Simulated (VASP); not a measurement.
Consider the following.

```
EuS
1.0
    0.00000     2.93793     2.93793
    2.93793     0.00000     2.93793
    2.93793     2.93793     0.00000
Eu S
1 1
Direct
  0.00000   0.00000   0.00000
  0.50000   0.50000   0.50000
```

Calculation: PBE GGA, VASP's PBE PAW potentials (set 64) (plane waves; VASP). Numerical set-up: 480 eV cut-off, 8×8×8 Γ-centred mesh, Gaussian smearing of 0.050 eV, potentials Eu_2 S.

The 4f electrons are frozen in the core of the lanthanide potential, so 4f levels, which can set the real gap, and their magnetism are missing.

Each relaxation starts from this cell; other phases were not tried.

Problem. The cell is relaxed at 2 GPa. What happens?

Solution. The volume per atom goes from 25.36 to 24.55 Å³ (-3.2 %), and the cell becomes a = 5.813 Å, b = 5.813 Å, c = 5.813 Å, α = 90.00°, β = 90.00°, γ = 90.00°, space group Fm-3m. The gap on the mesh goes from 2.01 to 1.92 eV.

Problem. The cell is relaxed at 5 GPa. What happens?

Solution. The volume per atom goes from 25.36 to 23.56 Å³ (-7.1 %), and the cell becomes a = 5.734 Å, b = 5.734 Å, c = 5.734 Å, α = 90.00°, β = 90.00°, γ = 90.00°, space group Fm-3m. The gap on the mesh goes from 2.01 to 1.79 eV.

Failed runs are left out, and for metals the shear rows, which the mesh's noise covers.

The compound is EuS in the rock salt structure.
